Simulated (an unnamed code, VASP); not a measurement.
# ZrO2 in two plane-wave programs

One calculation is typed for both programs; each brings its own data sets. How far apart do they land? Of the first pair: The structure shown is frame 63 of the unnamed code's trajectory.

Program: the unnamed code. Level of theory: plane waves, with VASP 6.6.1 beside it; PBEsol. Results are calculated unless marked as measured.

## 1. The starting structure

The cell holds 96 atoms: 32 Zr and 64 O. Cell: a = 10.140 Å, b = 10.140 Å, c = 10.140 Å, α = 90.0°, β = 90.0°, γ = 90.0°. It derives from ZrO2 (fluorite-type), repeated 2×2×2. As first built, before any earlier steps moved the atoms or strained the cell (in the runner's words): fluorite-type ZrO2 (a = 5.07 A), 2 x 2 x 2 conventional cells; every coordinate displaced by a Gaussian of 0.09 A.

## 2. The unnamed code: dynamics, PBEsol

The unnamed code runs on its default PAW (the set named soft_2) files.

One frame of this run of dynamics is then solved in both programs, so the motion causes no difference.

input.yaml

```yaml
crystal:
  lattice:
    - [10.14, 0.0, 0.0]
    - [0.0, 10.14, 0.0]
    - [0.0, 0.0, 10.14]
  atoms:
    - { symbol: Zr, position: [0.00108, 0.01155, 0.00548] }
    - { symbol: O, position: [0.13218, 0.12372, 0.11893] }
    - { symbol: O, position: [0.38007, 0.37397, 0.37561] }
    - { symbol: Zr, position: [0.98575, 0.24968, 0.24693] }
    - { symbol: O, position: [0.10918, 0.36963, 0.36991] }
    - { symbol: O, position: [0.39033, 0.11862, 0.12613] }
    - { symbol: Zr, position: [0.23213, 0.00631, 0.26489] }
    - { symbol: O, position: [0.37596, 0.12697, 0.36677] }
    - { symbol: O, position: [0.13065, 0.37559, 0.12799] }
    - { symbol: Zr, position: [0.25489, 0.24047, 0.00208] }
    - { symbol: O, position: [0.37568, 0.37839, 0.10582] }
    - { symbol: O, position: [0.12477, 0.12594, 0.36726] }
    - { symbol: Zr, position: [0.00264, 0.00345, 0.51128] }
    - { symbol: O, position: [0.10549, 0.1234, 0.61346] }
    - { symbol: O, position: [0.37949, 0.38257, 0.88356] }
    - { symbol: Zr, position: [0.9963, 0.24402, 0.74312] }
    - { symbol: O, position: [0.12995, 0.37939, 0.87818] }
    - { symbol: O, position: [0.39155, 0.12199, 0.63368] }
    - { symbol: Zr, position: [0.24683, 0.9998, 0.74948] }
    - { symbol: O, position: [0.38569, 0.1211, 0.88277] }
    - { symbol: O, position: [0.12494, 0.36319, 0.63623] }
    - { symbol: Zr, position: [0.22687, 0.23696, 0.50547] }
    - { symbol: O, position: [0.39022, 0.36124, 0.62527] }
    - { symbol: O, position: [0.12952, 0.11552, 0.89449] }
    - { symbol: Zr, position: [0.01002, 0.50803, 0.99398] }
    - { symbol: O, position: [0.13165, 0.62865, 0.12528] }
    - { symbol: O, position: [0.37273, 0.88096, 0.36968] }
    - { symbol: Zr, position: [0.00626, 0.76179, 0.25565] }
    - { symbol: O, position: [0.11191, 0.87917, 0.37384] }
    - { symbol: O, position: [0.37779, 0.62949, 0.11973] }
[... 60 atom lines left out ...]
    - { symbol: Zr, position: [0.75284, 0.51639, 0.74308] }
    - { symbol: O, position: [0.86311, 0.64255, 0.88025] }
    - { symbol: O, position: [0.62905, 0.87845, 0.62334] }
    - { symbol: Zr, position: [0.75429, 0.7335, 0.51243] }
    - { symbol: O, position: [0.87744, 0.86482, 0.61443] }
    - { symbol: O, position: [0.61146, 0.6274, 0.86638] }
kpoints:
  mp_grid: { grid: [1, 1, 1] }
hamiltonian:
  xc: pbesol
scf:
  occupations: { method: fermi_dirac, width: 0.078 }
output:
  forces: true
md:
  timestep: 1.0
  n_steps: 190
  ensemble: nvt_nose_hoover
  temperature: 900
  initial_velocities: maxwell_boltzmann
  seed: 3685
```

On the command line:

```console
$ dft run input.yaml --threads 4 --pin off --max-ram 8192MiB --backend cpu --events-out ev --progress --plain --runs-dir out
```

Numbers of over 12 decimals in the logs are rounded to 6 here.

The program printed:

```text
Warning: md: disabling space-group detection — thermal motion breaks the input geometry's symmetry, so no spatial operation reduces the k-mesh or symmetrises the density; time reversal is kept, so that k and −k are solved as one point where they differ and the mesh holds both, and exact exchange and, on two spinor components, a DFT+U term hold to it where the run has them: on two components no moment then forms, and  [...]
Engine: dft, aarch64-unknown-linux-gnu
Pseudopotentials: kind: paw
Pseudopotential: Zr, paw, valence charge 12, recommended cutoff 420 eV (normal), Zr.paw
Pseudopotential: O, paw, valence charge 6, recommended cutoff 420 eV (normal), O.paw
Functional definition: PBEsol
  exchange = pbesol_x
  correlation = pbesol_c
Crystal: 96 atoms, lattice volume = 1042.591 Å³
Basis set: ecut = 420 eV, 20341 PW (Γ), exchange–correlation on 144×144×144 points (8 copies of the dense FFT grid, shifted against one another)
Bands: 480, of which v1, the nominal top of the filled ones, is band 384 counted from 1 (383 counted from 0)
Symmetry: 1 space group operations
k-points: 1
Non-local potential: Zr, projectors of the file, l = 0: 3, l = 1: 2, l = 2: 2, l = 3: 2
Non-local potential: O, projectors of the file, l = 0: 2, l = 1: 2, l = 2: 1
PAW form: soft (Blöchl's): semilocal exchange-correlation on the pseudo side does not see the compensation charge
PAW frozen core: Zr, regenerated for the run's functional, and the local potential with it (the file was generated under x = pbe(κ = 0.804, μ = 0.219515), c = pbe(β = 0.066725))
PAW frozen core: O, regenerated for the run's functional, and the local potential with it (the file was generated under x = pbe(κ = 0.804, μ = 0.219515), c = pbe(β = 0.066725))
PAW one-centre angular grid: Zr, 590 points (default); XC on 64 Gauss nodes
PAW one-centre angular grid: O, 110 points (default); XC on 64 Gauss nodes
Initial density: superposition of atomic densities (neutral atoms: chi_scale 0, normalization atom), corrected by the library's trained network
Initial wavefunctions: pseudopotential atomic-orbital guess
Functional: x = pbesol(κ = 0.804, μ = 0.123457), c = pbesol(β = 0.046)
SCF iter   1: F=—  HF=-168159.792668 eV  |F-HF|=—  |Δ(HF+E_count)|=         —  Δρ=1.40e-2  dr2=1.63e0  ethr=1.77e-3  ⟨swp⟩=5.0  Hψ=1773  notcnv=0  defer=30
preconditioner: auto → Resta (q_TF=auto, 2.593 Å⁻¹)  ε∞=4.4  [insulator: Δε(μ)=1.978 eV  Ē_g=16.456 eV  σ=0.078 eV  W_gap=1.00  n_scr=304 (ndim 8)  ℏωp=30.5 eV  f_vac=0.021  D(μ)=0.00/eV (n_scr^D=0)  ε∞_Penn≈4.4]
SCF iter   2: F=—  HF=-168159.394408 eV  |F-HF|=—  |Δ(HF+E_count)|=   3.98e-1  Δρ=3.34e-3  dr2=1.07e-1  ethr=2.13e-4  ⟨swp⟩=2.0  Hψ=840  notcnv=0  defer=61
SCF iter   3: F=—  HF=-168159.375036 eV  |F-HF|=—  |Δ(HF+E_count)|=   1.94e-2  Δρ=1.63e-3  dr2=2.50e-2  ethr=1.39e-5  ⟨swp⟩=2.0  Hψ=610  notcnv=0  defer=61
SCF iter   4: F=—  HF=-168159.371557 eV  |F-HF|=—  |Δ(HF+E_count)|=   3.48e-3  Δρ=6.45e-4  dr2=4.36e-3  ethr=3.25e-6  ⟨swp⟩=2.0  Hψ=679  notcnv=0  defer=61
SCF iter   5: F=—  HF=-168159.371025 eV  |F-HF|=—  |Δ(HF+E_count)|=   5.32e-4  Δρ=2.08e-4  dr2=4.59e-4  ethr=5.68e-7  ⟨swp⟩=2.0  Hψ=675  notcnv=0  defer=61
SCF iter   6: F=—  HF=-168159.371066 eV  |F-HF|=—  |Δ(HF+E_count)|=   4.10e-5  Δρ=6.12e-5  dr2=4.36e-5  ethr=5.97e-8  ⟨swp⟩=2.0  Hψ=658  notcnv=0  defer=61
SCF iter   7: F=—  HF=-168159.373713 eV  |F-HF|=—  |Δ(HF+E_count)|=   2.65e-3  Δρ=4.41e-5  dr2=1.77e-5  ethr=5.68e-9  ⟨swp⟩=2.0  Hψ=736  notcnv=0  defer=61
SCF iter   8: F=—  HF=-168159.373714 eV  |F-HF|=—  |Δ(HF+E_count)|=   3.17e-7  Δρ=1.19e-5  dr2=1.17e-6  ethr=2.31e-9  ⟨swp⟩=2.0  Hψ=675  notcnv=0  defer=61
SCF iter   9: F=—  HF=-168159.373715 eV  |F-HF|=—  |Δ(HF+E_count)|=   1.03e-6  Δρ=5.04e-6  dr2=2.38e-7  ethr=1.52e-10  ⟨swp⟩=2.0  Hψ=632  notcnv=0  defer=61
SCF iter  10: F=-168159.373715 eV  HF=-168159.373715 eV  |F-HF|=2.36e-9  |Δ(HF+E_count)|=   1.18e-8  Δρ=1.62e-6  dr2=2.21e-8  ethr=1.25e-11  ⟨swp⟩=4.0  Hψ=1315  notcnv=0
SCF 1 converged in 10 iterations: F = -168159.373715 eV  dr2 = 2.21e-8
  greatest PAW one-centre occupation: 0.996 electrons in one spin orbital (limit 2), on the Zr atom at site 75 (counted from 0), in its partial waves of l = 0
md step     0: t =     0.00 fs  T =   900.0 K  F+E_penalty+E_count = -168159.37371465 eV  E_kin = 11.051730 eV  conserved = -168148.32198474 eV  (10 SCF iters)
[...]
md step   186: t =   186.00 fs  T =  1020.3 K  F+E_penalty+E_count = -168167.65051038 eV  E_kin = 12.528750 eV  conserved = -168148.34210518 eV  (3 SCF iters)
[...]
md step   187: t =   187.00 fs  T =  1024.3 K  F+E_penalty+E_count = -168167.73288465 eV  E_kin = 12.577626 eV  conserved = -168148.34225493 eV  (3 SCF iters)
[...]
md step   188: t =   188.00 fs  T =  1028.2 K  F+E_penalty+E_count = -168167.81479741 eV  E_kin = 12.625845 eV  conserved = -168148.34246855 eV  (3 SCF iters)
[...]
md step   189: t =   189.00 fs  T =  1031.8 K  F+E_penalty+E_count = -168167.89345972 eV  E_kin = 12.670630 eV  conserved = -168148.34272918 eV  (3 SCF iters)
[...]
md step   190: t =   190.00 fs  T =  1034.9 K  F+E_penalty+E_count = -168167.96541528 eV  E_kin = 12.708553 eV  conserved = -168148.34300828 eV  (7 SCF iters)
SCF converged after 7 iterations
Free energy (F): -168167.965415 eV
Harris-Foulkes:  -168167.965415 eV  (|F-HF|=2.90e-8)
Internal energy: -168167.965415 eV  (E = F + TS)
E sigma→0 (E₀):  -168167.965415 eV
Fermi energy:    13.806700 eV
--- Per-component energies (eV) ---
  E_band       = -1921.896211
  E_kinetic    = 22088.491756
  E_local      = -37106.708554  (includes V_loc(G=0)·N_el)
  E_nonlocal   = 5571.492872
  E_hartree    = 12296.641223
  E_xc         = -9903.256554
  E_vxc        = -12214.525228  (∫ρ·V_xc dr)
  E_paw        = -102526.328044  (= ΣΔE_a)
  E_vpaw       = -4854.090191  (= ΣTr[D̂ρ^β])
  E_aug_tail   = 0.159441  (compensation charges beyond the density's cutoff)
  E_ewald      = -58596.019036
  E_core_change = 7.561480  (= ΣΔE_core)
  E_smearing   = -0.000000  (= −TS)
  E_closure    = 0.000000  (closes the sum)
  Σ components = -168167.965415   (vs F -168167.965415, Δ=0.00e0)
--- Forces (eV/Å), atoms counted from 1 ---
  atom   1  Zr     1.92175731    -0.79308931     0.15809669
  atom   2  O      0.58180694    -0.43048720    -1.05567098
  atom   3  O      1.21126779    -0.18597095    -1.22318676
  atom   4  Zr     0.74262711     0.61213137     0.28289720
  atom   5  O     -0.92649215    -0.37082513     0.75718315
  atom   6  O     -1.13188295    -0.52996742    -1.34345889
  atom   7  Zr     0.47074135    -2.04654002     0.25733143
  atom   8  O     -2.33180778     0.28581777    -0.52789163
  atom   9  O      0.69109567     0.95446760     0.19436276
  atom  10  Zr     0.20105378    -1.18894482    -2.29971037
  atom  11  O     -1.47501059    -0.19765085    -0.65869716
  atom  12  O      0.56677972     0.20261240     2.38921409
  atom  13  Zr     0.25564669    -0.78087118    -0.22434685
  atom  14  O     -0.64247259     1.10456879     1.07731540
  atom  15  O     -0.03398549    -0.93948272    -0.37847642
  atom  16  Zr     0.86001238    -1.77778849     0.69082662
  atom  17  O     -0.70818548     0.39994535    -1.67996151
  atom  18  O      1.44238218     0.08582354    -0.52463023
  atom  19  Zr    -1.14000175     0.19846411     0.10201796
  atom  20  O     -0.24818244     0.81810411     1.41944250
  atom  21  O     -1.00958050    -1.70997652     1.98250247
  atom  22  Zr     0.58013362     1.07416005    -0.40815978
  atom  23  O      1.32833100     0.26731526     1.82777516
  atom  24  O     -0.60499533     0.49904153    -0.57381773
[...]
atom  89  O     -0.03141258     0.76938206     2.28713415
  atom  90  O     -0.72411905    -1.60986455     0.75282811
  atom  91  Zr    -0.69509239     1.36613985    -0.32500845
  atom  92  O     -1.32492876     0.76582529    -0.91675154
  atom  93  O     -0.55831130     0.67170460     0.26619351
  atom  94  Zr     0.45722528    -1.58494081    -0.51687196
  atom  95  O     -0.72262484     0.95113785     0.70835519
  atom  96  O     -0.65663233    -0.33761123    -0.53025292
  max |Σ_I F_I| component: 1.91e-4 eV/Å
--- MD trajectory: 190 steps, t = 0.0 → 190.0 fs ---
  final state: T = 1034.9 K   F+E_penalty+E_count = -168167.96541528 eV   E_kin = 12.708553 eV
  conserved energy: peak-to-peak 2.775e-2 eV (2.891e-4 eV/atom) over 190.0 fs
```

It took 29 min on 4 threads of Arm Neoverse V2, shared host; peak memory 1.8 GiB.

## 3. VASP: single point, PBEsol, pair 1

The same cell, functional, mesh and smearing now go to VASP, with its own data sets.

Lines of VASP's logs that name or quote its potential files are left out.

INCAR

```
SYSTEM = ZrO2
PREC = Accurate
ENCUT = 520
EDIFF = 1E-06
NELM = 120
ISMEAR = -1
SIGMA = 0.078
LREAL = Auto
ALGO = Normal
GGA = PS
NBANDS = 456
LASPH = .TRUE.
LORBIT = 11
LWAVE = .FALSE.
LCHARG = .FALSE.
ISIF = 2
GGA_COMPAT = .FALSE.
EFERMI = MIDGAP
NCORE = 2
```

POSCAR

```
ZrO2
1.0
   10.1400000000      0.0000000000      0.0000000000
    0.0000000000     10.1400000000      0.0000000000
    0.0000000000      0.0000000000     10.1400000000
Zr O
32 64
Direct
    0.0046646943      0.9843786982      0.0132938856
    0.9879289941      0.2387278107      0.2568639053
    0.2539743590      0.0162130178      0.2494082840
    0.2597928994      0.2570710059      0.0008481262
    0.9841715976      0.0013017751      0.4986982249
    0.0026035503      0.2496153846      0.7721301775
    0.2656015779      0.0035798817      0.7425739645
    0.2588856016      0.2586193294      0.4923076923
    0.9946646943      0.4967554241      0.9961932939
    0.0065285996      0.7352071006      0.2468639053
    0.2385207101      0.4823372781      0.2384319527
    0.2569230769      0.7548915187      0.0054240631
    0.9953451677      0.5022879684      0.4951084813
    0.0057988166      0.7623668639      0.7596252465
    0.2347633136      0.4879585799      0.7366765286
    0.2441222880      0.7414792899      0.5015187377
    0.4947435897      0.0164102564      0.0083234714
    0.5055719921      0.2404733728      0.2694082840
    0.7435502959      0.9781459566      0.2554635108
    0.7455226824      0.2478303748      0.0104635108
    0.5149013807      0.0056213018      0.5090236686
    0.5084516765      0.2676923077      0.7532051282
    0.7540927022      0.9996548323      0.7654733728
    0.7549704142      0.2562524655      0.5002366864
    0.4979881657      0.5104339250      0.9944378698
    0.4819625247      0.7508579882      0.2606114398
    0.7465877712      0.5062919132      0.2360946746
    0.7439250493      0.7491617357      0.9966370809
    0.4913806706      0.5082840237      0.4843096647
    0.4840532544      0.7437573964      0.7621893491
[... 60 atom lines left out ...]
    0.6237475345      0.8869230769      0.8719230769
    0.8987869822      0.6233629191      0.6404043393
    0.8642603550      0.6365187377      0.8813609467
    0.6255029586      0.8829289941      0.6311538462
    0.8719033531      0.8698619329      0.6133629191
    0.6207692308      0.6147633136      0.8583925049
```

KPOINTS

```
Automatic mesh
0
Gamma
1 1 1
0 0 0
```

PAW data sets: Zr_sv and O (PBE family, release 64).

On the command line:

```console
$ mpirun -np 8 vasp_gam
```

The program printed:

```text
[banner, memory and clock lines left out]
running    8 mpi-ranks, on    1 nodes
[...]
|                                                                             |
|               ----> ADVICE to this user running VASP <----                  |
|                                                                             |
|     You enforced a specific xc type in the INCAR file but a different       |
|     [... a line on the potential file left out ...]
|     I HOPE YOU KNOW WHAT YOU ARE DOING!                                     |
|                                                                             |

 LDA part: xc-table for (Slater+PW92), standard interpolation
 POSCAR, INCAR and KPOINTS ok, starting setup
[...]
entering main loop
       N       E                     dE             d eps       ncg     rms          rms(c)
DAV:   1     0.117621382663E+05    0.11762E+05   -0.48322E+05   912   0.184E+03
DAV:   2     0.289014972678E+03   -0.11473E+05   -0.10968E+05  1120   0.558E+02
DAV:   3    -0.103479670537E+04   -0.13238E+04   -0.13147E+04  1096   0.190E+02
DAV:   4    -0.111882662333E+04   -0.84030E+02   -0.83922E+02  1512   0.395E+01
[...]
DAV:  14    -0.942203692708E+03    0.43663E-04   -0.35993E-04  1160   0.295E-02    0.194E-02
DAV:  15    -0.942203699735E+03   -0.70265E-05   -0.68937E-05  1320   0.142E-02    0.145E-02
DAV:  16    -0.942203699480E+03    0.25448E-06   -0.86115E-06   928   0.534E-03
   1 F= -.94220370E+03 E0= -.94220370E+03  d E =-.246810E-07
```

OUTCAR, selected parts (step 3):

```text
  FREE ENERGIE OF THE ION-ELECTRON SYSTEM (eV)
  ---------------------------------------------------
  free  energy   TOTEN  =      -942.2036994800 eV

  energy  without entropy=     -942.2036994553  energy(sigma->0) =     -942.20369947
```

The PAW data sets were made with PBE, which is usual practice but a small mismatch for other functionals.

## 4. Differences

Known differences besides the potentials themselves: the cutoff is 420 eV in the unnamed code and 520 eV in VASP (PREC = Accurate, projectors in real space); the unnamed code makes its cores anew for this functional, VASP keeps those of its PBE data sets. Total energies have different zeros and are not compared.

Forces on 7 of the 96 atoms, those with the largest forces and the largest differences (eV/Å; atoms numbered as in POSCAR):

```tsv
atom	unnamed code x, y, z	VASP x, y, z
Zr8	-3.985, 0.339, 2.538	-4.087, 0.362, 2.593
Zr16	-1.233, 4.258, 2.059	-1.233, 4.389, 2.108
Zr30	2.657, 1.850, -2.608	2.764, 1.899, -2.683
O53	3.786, -1.362, -3.720	3.859, -1.445, -3.810
O61	-2.226, -1.349, 3.149	-2.284, -1.397, 3.187
O74	-1.646, 4.979, 0.734	-1.699, 5.014, 0.770
O77	2.260, -4.859, -0.838	2.337, -4.924, -0.898
```

The forces differ by 35 meV/Å r.m.s., which is 2.4 % of the r.m.s. force of 1.484 eV/Å (both taken over all components).

## 5. The unnamed code: dynamics, PBEsol

One frame of this run of dynamics is then solved in both programs, so the motion causes no difference.

The structure compared here is frame 127 of the unnamed code's trajectory.

This is the run of step 2 again, met here at its other cell.

(Continued in part 2 of 2.)

[Lines on the potential files, build, host, timing and source positions are cut from VASP's logs without a mark.]

[Logs are printed without paths, hosts, clocks, repeated set-up lines and the standing remarks that a program may print on its own settings, such as how far it seeks lower states.]

[Hosts, paths, dates, database ids (printed as entryN), source tags and the programs' standing remarks are cut or masked in the printed files.]

[VASP runs that did not converge can be left out without a line of their own.]
